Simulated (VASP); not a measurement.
A convergence study with VASP on AlB$_{2}$ (AlB2 type): one setting is varied, all else stays as given below, so the limit is that of these other settings. Each run relaxes cell and ions from the cell shown. The basis is that of the starting cell, so low cut-offs carry a Pulay error.

```
CELL_PARAMETERS angstrom
      1.50500    -2.60674     0.00000
      1.50500     2.60674     0.00000
      0.00000     0.00000     3.26000
ATOMIC_POSITIONS crystal
  Al 0.00000 0.00000 0.00000
  B  0.33333 0.66667 0.50000
  B  0.66667 0.33333 0.50000
```

The numbers are results of PBE GGA, VASP's PBE PAW potentials (set 64) (plane waves; VASP 6.6.1), not measurements. The tightest run used: 800 eV cut-off, 10×10×8 Γ-centred mesh, first-order Methfessel-Paxton smearing of 0.10 eV, potentials Al B.

| setting | relaxed volume (Å³/atom) | E (eV/atom) | plane waves |
|---|---|---|---|
| ENCUT = 250 | 8.383 | -5.7245 | 240 |
| ENCUT = 300 | 8.508 | -5.7501 | 316 |
| ENCUT = 350 | 8.565 | -5.7576 | 389 |

Question: These are the cheaper rows. Estimate the results at ENCUT = 800, and how far the last row shown lies from them.

Answer: 
```
quantity                  tightest run  last row shown is off by
------------------------  ------------  ------------------------
relaxed volume (Å³/atom)         8.589                    -0.024
E (eV/atom)                    -5.7616                    0.0039
```

Left out are rungs that failed or repeat a setting and relaxations that didn't move; long series are thinned to 24 rows.

The compound is AlB2 in the AlB2 type structure. The electron count is odd and the run is not spin-polarised, which forces a metal.
